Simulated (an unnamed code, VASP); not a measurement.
**RbVS3 in two plane-wave programs**

One calculation is typed for both programs; each brings its own data sets. How far apart do they land? The cell is generated by rule, not measured, and may not be a known phase. The cell is taken from a series of runs on this material, whose earlier steps may have relaxed, scaled, displaced or heated it; both programs get it as it stands.

Program: the unnamed code. Level of theory: plane waves, with VASP 6.6.1 beside it; PBE. Results are calculated unless marked as measured.

The structure was built from a prototype and need not be the compound's stable phase.

## Step 1: The structure

It takes space group Pm-3m (No. 221, cubic). The conventional cell has a = 4.782 Å, b = 4.782 Å, c = 4.782 Å, α = 90.00°, β = 90.00°, γ = 90.00°. Rb has 12 S at 3.38 Å nearest. Nearest to V lie 6 S at 2.39 Å. Nearest to S lie 2 V at 2.39 Å and 4 Rb at 3.38 Å. Farther neighbours and most contacts between anions are not listed.

Structure file:

```cif
data_structure
_symmetry_space_group_name_H-M 'P 1'
_symmetry_Int_Tables_number 1
_cell_length_a 4.7817
_cell_length_b 4.7817
_cell_length_c 4.7817
_cell_angle_alpha 90.000
_cell_angle_beta 90.000
_cell_angle_gamma 90.000
_cell_volume 109.33
loop_
_atom_site_label
_atom_site_type_symbol
_atom_site_fract_x
_atom_site_fract_y
_atom_site_fract_z
_atom_site_occupancy
Rb1 Rb 0.00000 0.00000 0.00000 1
V2 V 0.50000 0.50000 0.50000 1
S3 S 0.50000 0.50000 0.00000 1
S4 S 0.50000 0.00000 0.50000 1
S5 S 0.00000 0.50000 0.50000 1
```

## Step 2: VASP: relaxation of cell and atoms, PBE

The relaxed volume is the usual yardstick between codes: in a stiff, nearly cubic crystal its relative difference is about their pressure difference at one cell divided by the bulk modulus.

Lines of VASP's logs that name or quote its potential files are left out.

INCAR reads:

```
SYSTEM = RbVS3
ALGO = Normal
EDIFF = 1E-6
EDIFFG = -0.01
ENCUT = 600
GGA = PE
IBRION = 2
ISIF = 3
ISMEAR = -1
LASPH = .TRUE.
LCHARG = .FALSE.
LREAL = .FALSE.
LWAVE = .FALSE.
NELM = 60
NSW = 100
PREC = Accurate
SIGMA = 0.02
```

POSCAR reads:

```
RbVS3
1.0
    4.7817000000      0.0000000000      0.0000000000
    0.0000000000      4.7817000000      0.0000000000
    0.0000000000      0.0000000000      4.7817000000
Rb V S
1 1 3
Direct
    0.0000000000      0.0000000000      0.0000000000
    0.5000000000      0.5000000000      0.5000000000
    0.5000000000      0.5000000000      0.0000000000
    0.5000000000      0.0000000000      0.5000000000
    0.0000000000      0.5000000000      0.5000000000
```

KPOINTS reads:

```
k-points
0
G
  4 4 4
  0 0 0
```

PAW data sets: Rb_sv, V_sv and S (PBE family, release 64).

Command:

```sh
mpirun -np 1 vasp_std > vasp.out
```

Numbers of over 12 decimals in the logs are rounded to 6 here.

Output:

```text
[banner, memory and clock lines left out]
POSCAR found type information on POSCAR RbV S
 POSCAR found :  3 types and       5 ions
 LDA part: xc-table for (Slater+PW92), standard interpolation
 POSCAR, INCAR and KPOINTS ok, starting setup
 FFT: planning ... GRIDC
 FFT: planning ... GRID_SOFT
 FFT: planning ... GRID
 WAVECAR not read
 entering main loop
N       E                     dE             d eps       ncg     rms          rms(c)
DAV:   1     0.364216185561E+03    0.36422E+03   -0.22346E+04   512   0.174E+03
DAV:   2     0.436860754808E+00   -0.36378E+03   -0.36050E+03   608   0.386E+02
DAV:   3    -0.324410537105E+02   -0.32878E+02   -0.31534E+02   584   0.101E+02
DAV:   4    -0.334825081714E+02   -0.10415E+01   -0.10410E+01   680   0.190E+01
DAV:   5    -0.335058113418E+02   -0.23303E-01   -0.23302E-01   672   0.243E+00    0.228E+01
DAV:   6    -0.482088875454E+02   -0.14703E+02   -0.34515E+02   536   0.624E+01    0.498E+01
DAV:   7    -0.271033323788E+02    0.21106E+02   -0.11434E+02   592   0.837E+01    0.132E+01
DAV:   8    -0.258735207377E+02    0.12298E+01   -0.71605E+00   496   0.147E+01    0.340E+00
DAV:   9    -0.257833314126E+02    0.90189E-01   -0.45216E-01   584   0.394E+00    0.154E+00
DAV:  10    -0.257800158853E+02    0.33155E-02   -0.71744E-02   528   0.135E+00    0.117E+00
DAV:  11    -0.257705852804E+02    0.94306E-02   -0.15911E-01   600   0.229E+00    0.779E-01
DAV:  12    -0.257678150101E+02    0.27703E-02   -0.12177E-02   584   0.667E-01    0.293E-01
DAV:  13    -0.257677125990E+02    0.10241E-03   -0.10457E-03   648   0.208E-01    0.526E-02
DAV:  14    -0.257677256683E+02   -0.13069E-04   -0.34556E-05   584   0.409E-02    0.363E-02
DAV:  15    -0.257677174754E+02    0.81929E-05   -0.63608E-05   600   0.432E-02    0.593E-03
DAV:  16    -0.257677174932E+02   -0.17764E-07   -0.10753E-06   296   0.720E-03
   1 F= -.25767717E+02 E0= -.25767716E+02  d E =-.257677E+02
       N       E                     dE             d eps       ncg     rms          rms(c)
DAV:   1    -0.270489889223E+02   -0.12813E+01   -0.22924E+01   480   0.441E+01    0.107E+01
DAV:   2    -0.298915627573E+02   -0.28426E+01   -0.48204E+01   552   0.335E+01    0.257E+01
DAV:   3    -0.261238342766E+02    0.37677E+01   -0.49040E+01   584   0.362E+01    0.524E+00
DAV:   4    -0.258386385599E+02    0.28520E+00   -0.15753E+00   520   0.803E+00    0.238E+00
DAV:   5    -0.258168079516E+02    0.21831E-01   -0.68677E-02   592   0.132E+00    0.150E+00
DAV:   6    -0.258115737006E+02    0.52343E-02   -0.24691E-01   640   0.286E+00    0.103E+00
DAV:   7    -0.258046214464E+02    0.69523E-02   -0.15032E-02   544   0.765E-01    0.547E-01
DAV:   8    -0.258018146035E+02    0.28068E-02   -0.18369E-02   592   0.643E-01    0.110E-01
DAV:   9    -0.258018469385E+02   -0.32335E-04   -0.33066E-04   488   0.124E-01    0.576E-02
DAV:  10    -0.258018477883E+02   -0.84977E-06   -0.32834E-05   672   0.290E-02    0.270E-02
DAV:  11    -0.258018455957E+02    0.21926E-05   -0.34879E-06   432   0.100E-02    0.688E-03
DAV:  12    -0.258018448126E+02    0.78312E-06   -0.10493E-06   240   0.699E-03
   2 F= -.25801845E+02 E0= -.25801843E+02  d E =-.341273E-01
       N       E                     dE             d eps       ncg     rms          rms(c)
DAV:   1    -0.258742661802E+02   -0.72421E-01   -0.11626E+00   480   0.983E+00    0.281E+00
DAV:   2    -0.261255557350E+02   -0.25129E+00   -0.32905E+00   592   0.115E+01    0.488E+00
DAV:   3    -0.258074583527E+02    0.31810E+00   -0.14006E+00   576   0.705E+00    0.385E-01
DAV:   4    -0.258065299185E+02    0.92843E-03   -0.50648E-02   512   0.974E-01    0.431E-01
DAV:   5    -0.258050176422E+02    0.15123E-02   -0.14027E-02   584   0.718E-01    0.175E-01
DAV:   6    -0.258049624870E+02    0.55155E-04   -0.14393E-03   632   0.279E-01    0.837E-02
DAV:   7    -0.258049255716E+02    0.36915E-04   -0.37747E-04   520   0.148E-01    0.366E-02
DAV:   8    -0.258049223429E+02    0.32287E-05   -0.28844E-05   560   0.327E-02    0.284E-02
DAV:   9    -0.258049180975E+02    0.42454E-05   -0.56951E-06   480   0.174E-02    0.119E-02
DAV:  10    -0.258049171716E+02    0.92591E-06   -0.38561E-06   400   0.131E-02
   3 F= -.25804917E+02 E0= -.25804916E+02  d E =-.371997E-01
[... lines that VASP prints between these steps are left out, but for these:]
 reached required accuracy - stopping structural energy minimisation
```

OUTCAR, selected parts (step 2):

```text
 ion  position               nearest neighbor table
   1  0.000  0.000  0.000-   3 3.38   4 3.38   5 3.38   4 3.38   5 3.38   3 3.38   5 3.38   5 3.38
                             3 3.38   4 3.38   4 3.38   3 3.38   2 4.14   2 4.14   2 4.14   2 4.14
   2  0.500  0.500  0.500-   3 2.39   4 2.39   5 2.39   3 2.39   4 2.39   5 2.39   1 4.14   1 4.14
                             1 4.14   1 4.14   1 4.14   1 4.14   1 4.14   1 4.14
   3  0.500  0.500  0.000-   2 2.39   2 2.39   1 3.38   1 3.38   1 3.38   1 3.38
   4  0.500  0.000  0.500-   2 2.39   2 2.39   1 3.38   1 3.38   1 3.38   1 3.38
   5  0.000  0.500  0.500-   2 2.39   2 2.39   1 3.38   1 3.38   1 3.38   1 3.38

----------------------------------------------------------------------------------------

  volume of cell :     109.3319

  direct lattice vectors                    reciprocal lattice vectors
     4.781700000  0.000000000  0.000000000     0.209130644  0.000000000  0.000000000
     0.000000000  4.781700000  0.000000000     0.000000000  0.209130644  0.000000000
     0.000000000  0.000000000  4.781700000     0.000000000  0.000000000  0.209130644

 Following reciprocal coordinates:
            Coordinates               Weight
  0.000000  0.000000  0.000000      1.000000
  0.250000  0.000000  0.000000      6.000000
  0.500000  0.000000  0.000000      3.000000
  0.250000  0.250000  0.000000     12.000000
  0.500000  0.250000  0.000000     12.000000
  0.500000  0.500000  0.000000      3.000000
  0.250000  0.250000  0.250000      8.000000
  0.500000  0.250000  0.250000     12.000000
  0.500000  0.500000  0.250000      6.000000
  0.500000  0.500000  0.500000      1.000000
   k-points           NKPTS =     10   k-points in BZ     NKDIM =     10   number of bands    NBANDS=     24
[...]
14       0.2627      2.00000
     15       1.8990      2.00000
     16       1.8990      2.00000
     17       2.4643      2.00000
     18       2.5417      2.00000
     19       3.1338      2.00000
     20       3.4122      2.00000
     21       3.4122      2.00000
     22       4.2702      0.00003
     23       4.4787      0.00000
     24       4.4787      0.00000

 k-point     3 :       0.5000    0.0000    0.0000
  band No.  band energies     occupation
      1     -61.4106      2.00000
      2     -35.2203      2.00000
      3     -35.2177      2.00000
      4     -35.2177      2.00000
      5     -21.5020      2.00000
      6      -9.0878      2.00000
      7      -8.0293      2.00000
      8      -7.6401      2.00000
      9      -5.6962      2.00000
     10      -5.6962      2.00000
     11      -5.4159      2.00000
     12      -0.5098      2.00000
     13       0.3882      2.00000
     14       0.3882      2.00000
     15       1.3479      2.00000
     16       1.3479      2.00000
     17       1.6890      2.00000
     18       2.2390      2.00000
     19       3.1540      2.00000
     20       3.3515      2.00000
     21       3.3515      2.00000
     22       4.2819      0.00001
     23       4.9667      0.00000
     24       4.9667      0.00000

 k-point     4 :       0.2500    0.2500    0.0000
  band No.  band energies     occupation
      1     -61.4107      2.00000
      2     -35.2190      2.00000
      3     -35.2190      2.00000
      4     -35.2177      2.00000
      5     -21.5022      2.00000
      6      -9.0603      2.00000
      7      -7.9420      2.00000
      8      -7.7365      2.00000
      9      -5.6976      2.00000
     10      -5.6126      2.00000
     11      -5.5641      2.00000
     12      -0.5476      2.00000
     13       0.1896      2.00000
     14       0.3754      2.00000
     15       0.8530      2.00000
     16       1.6492      2.00000
     17       2.3040      2.00000
     18       2.4345      2.00000
     19       2.6828      2.00000
     20       3.3724      2.00000
     21       4.3634      0.00000
     22       4.3641      0.00000
     23       4.4782      0.00000
     24       4.7845      0.00000

 k-point     5 :       0.5000    0.2500    0.0000
  band No.  band energies     occupation
      1     -61.4106      2.00000
      2     -35.2202      2.00000
      3     -35.2190      2.00000
      4     -35.2177      2.00000
      5     -21.4991      2.00000
      6      -8.8371      2.00000
      7      -8.0952      2.00000
      8      -7.7641      2.00000
      9      -5.6740      2.00000
     10      -5.6129      2.00000
     11      -5.4871      2.00000
     12      -0.7926      2.00000
     13       0.1668      2.00000
     14       0.1672      2.00000
     15       0.5736      2.00000
     16       1.2309      2.00000
     17       2.0574      2.00000
     18       2.1777      2.00000
     19       2.6093      2.00000
     20       3.4388      2.00000
     21       4.3864      0.00000
     22       4.8275      0.00000
     23       4.8375      0.00000
     24       4.9162      0.00000

------------------------ aborting loop because EDIFF is reached ----------------------------------------

  FORCE on cell =-STRESS in cart. coord.  units (eV):
  Direction    XX          YY          ZZ          XY          YZ          ZX
  --------------------------------------------------------------------------------------
  augment    21.46937    21.46937    21.46937     0.00000     0.00000    -0.00000
  -------------------------------------------------------------------------------------
  Total       -0.0042222     -0.0042222     -0.0042222     -0.0000000     -0.0000000      0.0000000
  in kB       -0.0644603     -0.0644603     -0.0644603     -0.0000000     -0.0000000      0.0000000
  external PRESSURE =      -0.0644603 kB  Pullay stress =       0.0000000 kB

 VOLUME and BASIS-vectors are now :
 -----------------------------------------------------------------------------
  energy-cutoff  :      600.00
  volume of cell :      104.94
      direct lattice vectors                 reciprocal lattice vectors
     4.716847486 -0.000000000 -0.000000000     0.212006007  0.000000000 -0.000000000
    -0.000000000  4.716847486 -0.000000000     0.000000000  0.212006007 -0.000000000
     0.000000000  0.000000000  4.716847486     0.000000000  0.000000000  0.212006007

 POSITION                                       TOTAL-FORCE (eV/Angst)
 -----------------------------------------------------------------------------------
      0.00000      0.00000      0.00000         0.000000     -0.000000      0.000000
      2.35842      2.35842      2.35842        -0.000000     -0.000000      0.000000
      2.35842      2.35842     -0.00000         0.000000      0.000000      0.000000
      2.35842     -0.00000      2.35842         0.000000      0.000000      0.000000
      0.00000      2.35842      2.35842         0.000000      0.000000      0.000000
 -----------------------------------------------------------------------------------
    total drift:                               -0.000000      0.000000     -0.000000

  FREE ENERGIE OF THE ION-ELECTRON SYSTEM (eV)
  ---------------------------------------------------
  free  energy   TOTEN  =       -25.8049171716 eV

  energy  without entropy=      -25.8049141909  energy(sigma->0) =      -25.80491568

 reached required accuracy - stopping structural energy minimisation

[... 5 further parts left out ...]
```

This run has no spin polarisation, so a moment on V, if there is one, isn't seen.

[end of part 1 of 2]

[Lines on the potential files, build, host, timing and source positions are cut from VASP's logs without a mark.]

[Logs are printed without paths, hosts, clocks, repeated set-up lines and the standing remarks that a program may print on its own settings, such as how far it seeks lower states.]

[Hosts, paths, dates, database ids (printed as entryN), source tags and the programs' standing remarks are cut or masked in the printed files.]

[VASP runs that did not converge can be left out without a line of their own.]
